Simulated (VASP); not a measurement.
These are PBE GGA, VASP's PBE PAW potentials (set 64) (plane waves; VASP) values and carry that method's errors.

VASP input:

File KPOINTS:
```
Automatic mesh
0
Gamma
6 6 6
0 0 0
```

INCAR:
```
SYSTEM = TlCl
PREC = Accurate
ENCUT = 480
EDIFF = 1E-6
NELM = 100
ALGO = Normal
LREAL = .FALSE.
LASPH = .TRUE.
ISMEAR = 0
SIGMA = 0.05
GGA = PE
LMAXMIX = 4
LWAVE = .FALSE.
LCHARG = .FALSE.
IBRION = 2
ISIF = 3
NSW = 60
EDIFFG = -0.01
```

**POSCAR**
```
TlCl
1
    3.8936431500     0.0000000000    -0.0000000000
    0.0000000000     3.8936431500     0.0000000000
    0.0000000000     0.0000000000     3.8936431500
Tl Cl
1 1
Direct
  0.0000000000   0.0000000000   0.0000000000
  0.5000000000   0.5000000000   0.5000000000
```

POTCAR, in this order: Tl_d Cl (PBE.64 set). Program: vasp_std.

Unless said otherwise, spin-orbit coupling is left out, though it shifts the bands of the heavy elements here.

**Question.** Predict the energy per atom (σ→0), band gap (on the k-mesh).

**Answer.** 
The energy per atom (σ→0) comes out as -3.008 eV/atom. The band gap (on the k-mesh) is 2.19 eV.

**OSZICAR**
```
...
DAV:   6    -0.604766256473E+01    0.41612E+00   -0.82418E-01   632   0.523E+00    0.200E+00
DAV:   7    -0.601675426024E+01    0.30908E-01   -0.16711E-01   602   0.207E+00    0.124E+00
DAV:   8    -0.601565437027E+01    0.10999E-02   -0.24465E-02   602   0.119E+00    0.210E-01
DAV:   9    -0.601518439226E+01    0.46998E-03   -0.26354E-03   694   0.285E-01    0.110E-01
DAV:  10    -0.601542488167E+01   -0.24049E-03   -0.56303E-04   602   0.141E-01    0.341E-02
DAV:  11    -0.601542024657E+01    0.46351E-05   -0.23064E-05   674   0.369E-02    0.104E-02
DAV:  12    -0.601542071583E+01   -0.46927E-06   -0.34174E-06   564   0.143E-02
   1 F= -.60154207E+01 E0= -.60154207E+01  d E =-.601542E+01
```

The compound is TlCl in the CsCl type structure. It was relaxed first. The start is the result of an earlier pass.
